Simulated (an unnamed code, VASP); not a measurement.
# ZrO2 in two plane-wave programs, part 2 of 2

Wanted: the spread between two codes on one cell, functional and k mesh. The cell is taken from a series of runs on this material, whose earlier steps may have relaxed, scaled, displaced or heated it; both programs get it as it stands.

VASP 6.6.1 and the unnamed code.

So far: The starting structure; VASP: single point, HSE06.

### 3. The unnamed code: single point, HSE06

Level of this step: the unnamed code beside VASP: Kohn-Sham DFT, plane waves, HSE06 (unnamed code).

The unnamed code runs on its PAW soft_1 files.

The same cell, functional, mesh and smearing now go to the unnamed code.

Input file input.yaml:

```yaml
crystal:
  lattice:
    - [0.0, 2.5488735174, 2.5488735174]
    - [2.5488735174, 0.0, 2.5488735174]
    - [2.5488735174, 2.5488735174, 0.0]
  atoms:
    - { symbol: Zr, position: [0.0, 0.0, 0.0] }
    - { symbol: O, position: [0.25, 0.25, 0.25] }
    - { symbol: O, position: [0.75, 0.75, 0.75] }
kpoints:
  mp_grid: { grid: [6, 6, 6] }
scf:
  occupations: { method: fermi_dirac, width: 0.02 }
hamiltonian:
  xc: hse06
  pseudopotentials: { kind: paw, paw: { folder: soft_1 } }
basis:
  ecutwfc: 600
output:
  forces: true
  stress: true
```

Started as:

```bash
dft run input.yaml --threads 8 --pin off --max-ram 18432MiB --backend cpu --events-out ev --progress --plain --runs-dir out
```

Numbers of over 12 decimals in the logs are rounded to 6 here.

Log:

```text
Warning: output.stress: scf.convergence.dr2_threshold = 1e-7 eV (the SCF's general default) is looser than the 3e-10 eV advised for a printed stress (1e-10 eV for each atom of the cell: 3). What an SCF threshold leaves in a stress goes as its square root, and in the free energy as the threshold itself, and one threshold admits the most on a small cell: [figures from the program's tests cut] Set scf.convergence.dr2_threshold to 3e-10 eV or tighter. The threshold is an SCF's pass mark: one that does not reach it within its budget of iterations ends unconverged, or closes short of it on a stop that the run arms, and scf.convergence.dr2_threshold's page says what that costs each kind of run
Warning: output.stress: scf.exx.energy_threshold = 1e-6 eV is looser than the 3e-8 eV advised for a stress under a hybrid functional (1e-8 eV for each atom of the cell: 3). Every SCF of the exchange loop can meet its threshold on dr2 while the loop round them stops early: no threshold on dr2 bounds what that leaves in the stress. Set scf.exx.energy_threshold to 3e-8 eV or tighter. The threshold is the loop's pass mark: a loop that does not reach it within its budget of cycles ends unconverged, and scf.exx.energy_threshold's page has the law
Engine: dft, aarch64-unknown-linux-gnu
Pseudopotentials: kind: paw
Pseudopotential: Zr, paw, valence charge 12, recommended cutoff 420 eV (normal), soft_1/Zr.paw
Pseudopotential: O, paw, valence charge 6, recommended cutoff 420 eV (normal), soft_1/O.paw
Functional definition: HSE06
  parameter a = 0.25
  parameter omega = 0.11/bohr
  exchange = pbe_x - a*pbe_x_sr(omega) + a*exact_x_sr(omega)
  correlation = pbe_c
Crystal: 3 atoms, lattice volume = 33.119 Å³
Basis set: ecut = 600 eV, 1067 PW (Γ), exchange–correlation on 60×60×60 points (8 copies of the dense FFT grid, shifted against one another)
Bands: 16, of which v1, the nominal top of the filled ones, is band 12 counted from 1 (11 counted from 0)
Symmetry: 48 space group operations
Space group: Fm-3m (ITA 225), of the structure as read, at distance tolerance 3.2e-5 Å
k-points: 16 of 216
Non-local potential: Zr, projectors of the file, l = 0: 3, l = 1: 2, l = 2: 2, l = 3: 1
Non-local potential: O, projectors of the file, l = 0: 2, l = 1: 2, l = 2: 1
PAW form: soft (Blöchl's): semilocal exchange-correlation on the pseudo side does not see the compensation charge
PAW frozen core: Zr, regenerated for the run's functional, and the local potential with it (the file was generated under x = pbe(κ = 0.804, μ = 0.219515), c = pbe(β = 0.066725))
PAW frozen core: O, regenerated for the run's functional, and the local potential with it (the file was generated under x = pbe(κ = 0.804, μ = 0.219515), c = pbe(β = 0.066725))
PAW one-centre angular grid: Zr, 590 points (default); XC on 64 Gauss nodes
PAW one-centre angular grid: O, 110 points (default); XC on 96 Gauss nodes
Initial density: superposition of atomic densities (chi_scale 0.1, normalization cell, long waves kept (reshape's long-wave potential 0.00 eV rms))
Initial wavefunctions: pseudopotential atomic-orbital guess
Functional: x = pbe(κ = 0.804, μ = 0.219515), c = pbe(β = 0.066725), warm-up for x = pbe(κ = 0.804, μ = 0.219515) + 0.25 (exact − pbe) at short range (hse, ω = 0.207870 Å⁻¹), c = pbe(β = 0.066725); HSE06 as pw.x's `hse` composes it (authors' and Libxc's form: `xc: wpbeh`)
SCF iter   1: F=—  HF=-5323.878971 eV  |F-HF|=—  |Δ(HF+E_count)|=         —  Δρ=5.76e-2  dr2=1.12e0  ethr=1.00e-1  ⟨swp⟩=3.6  Hψ=691  notcnv=0
preconditioner: auto → none  [insulator: Δε(μ)=3.811 eV  Ē_g=17.426 eV  σ=0.020 eV  W_gap=1.00  n_scr=14 (ndim 8)  ℏωp=30.3 eV  f_vac=0.000  D(μ)=0.00/eV (n_scr^D=0)]
SCF iter   2: F=—  HF=-5323.819260 eV  |F-HF|=—  |Δ(HF+E_count)|=   5.97e-2  Δρ=2.57e-2  dr2=1.40e-1  ethr=4.66e-3  ⟨swp⟩=3.4  Hψ=624  notcnv=0
iter 3 solved again at ethr=3.99e-5 eV; its pass at ethr=5.85e-4 eV (dr2=9.58e-3 eV) is discarded
SCF iter   3: F=—  HF=-5323.859132 eV  |F-HF|=—  |Δ(HF+E_count)|=   3.99e-2  Δρ=5.31e-3  dr2=7.67e-3  ethr=3.99e-5  ⟨swp⟩=3.9  Hψ=1120  notcnv=0  defer=4
eigensolver tolerance schedule: the retry pair's looser diagonalisation over-reported the residual by 0.25 of it (diagonalisation noise at 0.27 of the residual, at the tolerance the schedule requests for it); recorded, not acted on — ethr = c·dr2/N_el stays at c = 1.0e-1
SCF iter   4: F=-5323.862379 eV  HF=-5323.862375 eV  |F-HF|=4.13e-6  |Δ(HF+E_count)|=   3.24e-3  Δρ=6.54e-4  dr2=7.02e-5  ethr=3.19e-5  ⟨swp⟩=3.2  Hψ=589  notcnv=0  defer=3
SCF 1 stopped early in 4 iterations: F = -5323.862379 eV  dr2 = 7.02e-5
  greatest PAW one-centre occupation: 0.997 electrons in one spin orbital (limit 2), on the Zr atom at site 0 (counted from 0), in its partial waves of l = 0
Initial density: handed on by an earlier stage of this run
Initial wavefunctions: those handed on with the density
Functional: x = pbe(κ = 0.804, μ = 0.219515) + 0.25 (exact − pbe) at short range (hse, ω = 0.207870 Å⁻¹), c = pbe(β = 0.066725); HSE06 as pw.x's `hse` composes it (authors' and Libxc's form: `xc: wpbeh`)
Exchange kernel: α = 0.2500, screened, ω = 0.2079 Å⁻¹, Wigner–Seitz truncation, v(0) = 1045.7377 eV·Å³, q-mesh 6×6×6, nearest image of the exchange supercell L = 21.63 Å, pair-density grid 18×18×18, without the augmentation charges, whose exchange is taken in its separable form by FFT convolution over the k-point mesh (sized by the pseudopotential files, 24×24×24 at the most), smooth part of the exact exchange by density-matrix convolution
Frozen-core exchange: fock
SCF iter   1: F=—  HF=-5326.069215 eV  |F-HF|=—  |Δ(HF+E_count)|=         —  Δρ=1.47e-2  dr2=1.15e-1  ethr=2.93e-6  ⟨swp⟩=5.9  Hψ=1161  notcnv=0
preconditioner: auto → none  [insulator: Δε(μ)=5.321 eV  Ē_g=19.863 eV  σ=0.020 eV  W_gap=1.00  n_scr=14 (ndim 8)  ℏωp=30.3 eV  f_vac=0.024  D(μ)=0.00/eV (n_scr^D=0)]
SCF iter   2: F=—  HF=-5326.032707 eV  |F-HF|=—  |Δ(HF+E_count)|=   3.65e-2  Δρ=7.00e-3  dr2=9.94e-3  ethr=2.93e-6  ⟨swp⟩=5.0  Hψ=1059  notcnv=0
SCF iter   3: F=—  HF=-5326.042766 eV  |F-HF|=—  |Δ(HF+E_count)|=   1.01e-2  Δρ=2.84e-3  dr2=1.31e-3  ethr=2.93e-6  ⟨swp⟩=4.9  Hψ=778  notcnv=0
SCF iter   4: F=—  HF=-5326.042259 eV  |F-HF|=—  |Δ(HF+E_count)|=   5.07e-4  Δρ=1.05e-3  dr2=2.31e-4  ethr=2.93e-6  ⟨swp⟩=3.0  Hψ=583  notcnv=0
SCF iter   5: F=—  HF=-5326.042931 eV  |F-HF|=—  |Δ(HF+E_count)|=   6.73e-4  Δρ=8.74e-4  dr2=2.44e-4  ethr=6.14e-7  ⟨swp⟩=4.9  Hψ=768  notcnv=0
SCF iter   6: F=-5326.042856 eV  HF=-5326.042862 eV  |F-HF|=5.68e-6  |Δ(HF+E_count)|=   6.95e-5  Δρ=1.43e-4  dr2=1.26e-5  ethr=6.14e-7  ⟨swp⟩=4.0  Hψ=565  notcnv=0
SCF 2 stopped early in 6 iterations: F = -5326.042856 eV  dr2 = 1.26e-5
  greatest PAW one-centre occupation: 0.999 electrons in one spin orbital (limit 2), on the Zr atom at site 0 (counted from 0), in its partial waves of l = 0
hybrid outer 1: dexx = +1.515e-2 eV, tail = 2.95e-5 eV
Exchange kernel: α = 0.2500, screened, ω = 0.2079 Å⁻¹, Wigner–Seitz truncation, v(0) = 1045.7377 eV·Å³, q-mesh 6×6×6, nearest image of the exchange supercell L = 21.63 Å, pair-density grid 18×18×18, without the augmentation charges, whose exchange is taken in its separable form by FFT convolution over the k-point mesh (sized by the pseudopotential files, 24×24×24 at the most), smooth part of the exact exchange by density-matrix convolution
Frozen-core exchange: fock
SCF iter   1: F=—  HF=-5326.042813 eV  |F-HF|=—  |Δ(HF+E_count)|=         —  Δρ=1.61e-4  dr2=7.19e-6  ethr=6.15e-7  ⟨swp⟩=3.8  Hψ=592  notcnv=0
preconditioner: auto → none  [insulator: Δε(μ)=4.969 eV  Ē_g=19.716 eV  σ=0.020 eV  W_gap=1.00  n_scr=14 (ndim 8)  ℏωp=30.3 eV  f_vac=0.028  D(μ)=0.00/eV (n_scr^D=0)]
SCF iter   2: F=—  HF=-5326.042811 eV  |F-HF|=—  |Δ(HF+E_count)|=   1.97e-6  Δρ=2.28e-5  dr2=1.10e-7  ethr=2.89e-8  ⟨swp⟩=3.1  Hψ=546  notcnv=0
SCF iter   3: F=—  HF=-5326.042811 eV  |F-HF|=—  |Δ(HF+E_count)|=   2.20e-7  Δρ=1.26e-5  dr2=4.24e-8  ethr=3.69e-10  ⟨swp⟩=4.1  Hψ=827  notcnv=0
SCF iter   4: F=-5326.042811 eV  HF=-5326.042811 eV  |F-HF|=3.86e-10  |Δ(HF+E_count)|=   9.72e-9  Δρ=2.04e-6  dr2=1.78e-9  ethr=1.68e-10  ⟨swp⟩=3.9  Hψ=517  notcnv=0
SCF 3 converged in 4 iterations: F = -5326.042811 eV  dr2 = 1.78e-9
  Residual-converged pass: ⟨swp⟩=3.9  Hψ=639  notcnv=0  max |occ|·‖R‖ = 2.4e-6 eV (tolerance 2.4e-6 eV)  dr2=1.61e-9  dr2_onsite=6.57e-11  max |Δocc| = 0.0e0
hybrid outer 2: dexx = +2.452e-7 eV, tail = 6.19e-9 eV, Δε = 3.02e-3 eV (about 6.46e-5 eV left of the loop's levels)
hybrid SCF converged: 2 outer / 10 inner (+4 warm-up), last move |dexx| = 2.45e-7 eV, tail = 6.19e-9 eV
Stability not checked: this state was not tested for a lower state beside it, because the functional holds exact exchange (a hybrid, or Hartree-Fock), whose exchange loop this test does not read (fock_operator; see scf.lower_state_search)
Free energy (F): -5326.042811 eV
Frozen-core exchange: fock
Harris-Foulkes:  -5326.042811 eV  (|F-HF|=3.86e-10)
Internal energy: -5326.042811 eV  (E = F + TS)
E sigma→0 (E₀):  -5326.042811 eV
Fermi energy:    13.515095 eV
--- Per-component energies (eV) ---
  E_band       = -111.314447
  E_kinetic    = 656.893324
  E_local      = -1111.376077  (includes V_loc(G=0)·N_el)
  E_nonlocal   = 172.217659
  E_hartree    = 383.272688
  E_xc         = -240.966555
  E_vxc        = -293.453912  (∫ρ·V_xc dr)
  E_exx        = -70.891416  (= α·E_x^exact, valence–valence)
  E_paw        = -3279.040531  (= ΣΔE_a)
  E_vpaw       = -160.358439  (= ΣTr[D̂ρ^β])
  E_aug_tail   = 0.000384  (compensation charges beyond the density's cutoff)
  E_ewald      = -1835.704870
  E_core_change = -0.447423  (= ΣΔE_core)
  E_smearing   = -0.000000  (= −TS)
  E_closure    = 0.000005  (closes the sum)
  Σ components = -5326.042811   (vs F -5326.042811, Δ=0.00e0)
--- Forces (eV/Å), atoms counted from 1 ---
  atom   1  Zr    -0.00000000     0.00000000    -0.00000000
  atom   2  O      0.00000000    -0.00000000    -0.00000000
  atom   3  O      0.00000000     0.00000000     0.00000000
  max |Σ_I F_I| component: 1.01e-18 eV/Å
--- Stress (GPa, compression-positive) ---
       -4.200596      -0.000000      -0.000000
       -0.000000      -4.200596      -0.000000
       -0.000000      -0.000000      -4.200596
  P = ⅓ Tr σ = -4.2006 GPa (-42.006 kbar)
--- Band table (eV; the first three rows and the last of 16) ---
  k-point 0: bands = [... 8 lower, 5.4035, 10.4410, 10.4410, 10.4410, 15.9940, 15.9940]
  k-point 1: bands = [... 8 lower, 6.1663, 9.8029, 10.0039, 10.0039, 16.4342, 16.4342]
  k-point 2: bands = [... 8 lower, 7.6264, 8.7668, 9.3977, 9.3977, 16.7803, 16.7803]
  k-point 15: bands = [... 8 lower, 8.0015, 8.9201, 9.5357, 10.8683, 16.8430, 17.4442]
  guard bands above this table: 2 of the run's 16 bands. The solve was not asked for them (output.publish_guard_bands: true or output.eigenvalues: true publishes all)
```

Together with a second run for the bands (not shown), it took 2.9 min on 8 threads of Arm Neoverse V1, shared host.

The run ends at a pressure of -4.20 GPa.

### 4. Differences

Known differences besides the potentials themselves: exact exchange at q = 0 is treated differently, which shows on coarse meshes; VASP keeps PBE cores, the unnamed code makes them for the functional; the cutoff is 600 eV in the unnamed code and 520 eV in VASP; VASP takes a coarser grid for exact exchange (PRECFOCK = Fast). Total energies have different zeros and are not compared.

The two programs side by side:

```csv
quantity,unnamed code,VASP,difference
pressure (GPa),-4.20,-3.75,-0.45
gap on the k mesh (eV),4.966,4.952,+0.014
```

A gap on the mesh is an upper bound, since the band edges may lie between its points.

### 5. What came out

| Property | Result |
| --- | --- |
| difference in gap on the k mesh (single point, HSE06) | 0.014 eV |

What this shows: The difference in gap on the k mesh is 0.014 eV (single point, HSE06), within the 0.08 eV picked in this series as the mark of a large difference. Such differences can come from data sets, numerical settings and the points named under the comparisons, not from the functional's error against experiment.

[Lines on the potential files, build, host, timing and source positions are cut from VASP's logs without a mark.]

[Logs are printed without paths, hosts, clocks, repeated set-up lines and the standing remarks that a program may print on its own settings, such as how far it seeks lower states.]

[Hosts, paths, dates, database ids (printed as entryN), source tags and the programs' standing remarks are cut or masked in the printed files.]

[VASP runs that did not converge can be left out without a line of their own.]
